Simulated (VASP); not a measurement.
These are PBE GGA, VASP's PBE PAW potentials (set 64) (plane waves; VASP) values and carry that method's errors.

A VASP calculation is set up with these files.

File KPOINTS:
```
Regular mesh
0
G
6 6 6
```

File POSCAR:
```
SrSe
1
    0.0000000000     3.1200000000     3.1200000000
    3.1200000000     0.0000000000     3.1200000000
    3.1200000000     3.1200000000     0.0000000000
Sr Se
1 1
Direct
  0.0000000000   0.0000000000   0.0000000000
  0.5000000000   0.5000000000   0.5000000000
```

### INCAR
```
SYSTEM = SrSe
PREC = Accurate
ENCUT = 400
EDIFF = 1E-6
NELM = 100
ALGO = Normal
LREAL = .FALSE.
LASPH = .TRUE.
ISMEAR = 0
SIGMA = 0.05
GGA = PE
LMAXMIX = 4
LWAVE = .FALSE.
LCHARG = .FALSE.
ISIF = 2
```

POTCAR, in this order: Sr_sv Se (PBE.64 set). Program: vasp_std.

Output

File OUTCAR:
```
 ion  position               nearest neighbor table
   1  0.000  0.000  0.000-   2 3.12   2 3.12   2 3.12   2 3.12   2 3.12   2 3.12
   2  0.500  0.500  0.500-   1 3.12   1 3.12   1 3.12   1 3.12   1 3.12   1 3.12
  LATTYP: Found a face centered cubic cell.
 ALAT       =     6.2400000000
 Subroutine PRICEL returns:
 Original cell was already a primitive cell.
 Subroutine GETGRP returns: Found 48 space group operations
The static configuration has the point symmetry O_h .
The dynamic configuration has the point symmetry O_h .
 Subroutine INISYM returns: Found 48 space group operations
 Subroutine IBZKPT returns following result:
 Found     16 irreducible k-points:

 Following reciprocal coordinates:
            Coordinates               Weight
  0.000000  0.000000  0.000000      1.000000
  0.166667  0.000000  0.000000      8.000000
  0.333333  0.000000  0.000000      8.000000
  0.500000  0.000000  0.000000      4.000000
  0.166667  0.166667  0.000000      6.000000
  0.333333  0.166667  0.000000     24.000000
  0.500000  0.166667  0.000000     24.000000
 -0.333333  0.166667  0.000000     24.000000
 -0.166667  0.166667  0.000000     12.000000
...
```

**OSZICAR**
```
       N       E                     dE             d eps       ncg     rms          rms(c)
DAV:   1     0.667932386215E+02    0.66793E+02   -0.65013E+03   384   0.978E+02
DAV:   2    -0.564748396259E+01   -0.72441E+02   -0.67269E+02   472   0.194E+02
DAV:   3    -0.929718580112E+01   -0.36497E+01   -0.36292E+01   504   0.430E+01
DAV:   4    -0.949490525994E+01   -0.19772E+00   -0.19761E+00   620   0.848E+00
DAV:   5    -0.949631078850E+01   -0.14055E-02   -0.14055E-02   496   0.912E-01    0.158E+01
DAV:   6    -0.926263509034E+01    0.23368E+00   -0.46849E-01   460   0.363E+00    0.101E+01
DAV:   7    -0.926538294432E+01   -0.27479E-02   -0.33049E-01   544   0.354E+00    0.185E+00
DAV:   8    -0.926194488164E+01    0.34381E-02   -0.48790E-02   468   0.115E+00    0.403E-01
DAV:   9    -0.926219253942E+01   -0.24766E-03   -0.15990E-03   480   0.300E-01    0.149E-01
DAV:  10    -0.926253514672E+01   -0.34261E-03   -0.30812E-04   448   0.129E-01    0.211E-02
DAV:  11    -0.926255903826E+01   -0.23892E-04   -0.32434E-05   540   0.371E-02    0.260E-02
DAV:  12    -0.926256146499E+01   -0.24267E-05   -0.53016E-06   476   0.149E-02    0.805E-03
DAV:  13    -0.926256150542E+01   -0.40434E-07   -0.31459E-07   308   0.408E-03
   1 F= -.92625615E+01 E0= -.92625615E+01  d E =-.692061E-22
```

### OUTCAR
```
------------------------ aborting loop because EDIFF is reached ----------------------------------------
  FORCE on cell =-STRESS in cart. coord.  units (eV):
  Direction    XX          YY          ZZ          XY          YZ          ZX
  --------------------------------------------------------------------------------------
  Total        0.4870390      0.4870390      0.4870390      0.0000000      0.0000000     -0.0000000
  in kB       12.8463728     12.8463728     12.8463728      0.0000000      0.0000000     -0.0000000
  external PRESSURE =      12.8463728 kB  Pullay stress =       0.0000000 kB
  volume of cell :       60.74
      direct lattice vectors                 reciprocal lattice vectors
     0.000000000  3.120000000  3.120000000    -0.160256410  0.160256410  0.160256410
     3.120000000  0.000000000  3.120000000     0.160256410 -0.160256410  0.160256410
     3.120000000  3.120000000  0.000000000     0.160256410  0.160256410 -0.160256410
 POSITION                                       TOTAL-FORCE (eV/Angst)
 -----------------------------------------------------------------------------------
      0.00000      0.00000      0.00000        -0.000000      0.000000     -0.000000
      3.12000      3.12000      3.12000         0.000000     -0.000000      0.000000
 -----------------------------------------------------------------------------------
    total drift:                               -0.000000      0.000000      0.000000
  FREE ENERGIE OF THE ION-ELECTRON SYSTEM (eV)
  ---------------------------------------------------
  free  energy   TOTEN  =        -9.2625615054 eV

  energy  without entropy=       -9.2625615054  energy(sigma->0) =       -9.26256151
```
(Selected blocks of OUTCAR.)

The compound is SrSe in the rock salt structure. The cell was not relaxed at this level.
